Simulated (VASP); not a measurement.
Input:

```
CELL_PARAMETERS angstrom
      6.98423     0.00000     0.00000
      0.00000     6.98423     0.00000
      0.00000     0.00000     4.22837
ATOMIC_POSITIONS crystal
  Ba 0.00000 0.00000 0.00000
  Ba 0.50000 0.50000 0.00000
  S  0.00000 0.50000 0.21023
  S  0.50000 0.00000 0.78977
  S  0.17866 0.32134 0.47417
  S  0.67866 0.17866 0.52583
  S  0.32134 0.82134 0.52583
  S  0.82134 0.67866 0.47417
```

The numbers are results of PBE GGA, VASP's PBE PAW potentials (set 64) (plane waves; VASP), not measurements. Settings: 400 eV cut-off, Gaussian smearing of 0.050 eV, potentials Ba_sv S.

Unless said otherwise, spin-orbit coupling is left out, though it shifts the bands of the heavy elements here.

Problem. Give the energies of bands 19 to 32 at the high-symmetry points, in eV from the valence-band maximum.

Solution. 
| band | Γ | X | M | Z | R | A |
|---|---|---|---|---|---|---|
| 19 | -3.58 | -3.43 | -3.78 | -3.82 | -3.76 | -3.63 |
| 20 | -3.58 | -3.43 | -3.78 | -3.82 | -3.76 | -3.63 |
| 21 | -3.44 | -2.25 | -2.13 | -2.34 | -2.33 | -2.50 |
| 22 | -2.11 | -2.25 | -2.13 | -2.17 | -2.33 | -2.50 |
| 23 | -1.57 | -2.08 | -1.76 | -1.73 | -1.76 | -2.15 |
| 24 | -1.42 | -2.08 | -1.76 | -1.73 | -1.76 | -2.15 |
| 25 | -1.42 | -1.34 | -1.27 | -1.69 | -1.58 | -1.38 |
| 26 | -1.34 | -1.34 | -1.27 | -0.99 | -1.58 | -1.38 |
| 27 | 0.00 | -0.20 | -0.83 | -0.56 | -0.44 | -0.44 |
| 28 | 0.00 | -0.20 | -0.83 | -0.56 | -0.44 | -0.44 |
| 29 | 1.44 | 2.07 | 1.81 | 2.58 | 2.77 | 2.30 |
| 30 | 1.45 | 2.07 | 1.81 | 2.59 | 2.77 | 2.30 |
| 31 | 2.85 | 2.30 | 2.30 | 3.72 | 2.82 | 3.19 |
| 32 | 2.85 | 2.30 | 2.30 | 3.74 | 2.82 | 3.19 |

The gap is indirect, 1.39 eV, from the valence maximum at Γ to the conduction minimum at Γ-Z at 0.22.

The compound is BaS3 in the sg113 structure. It was relaxed first.
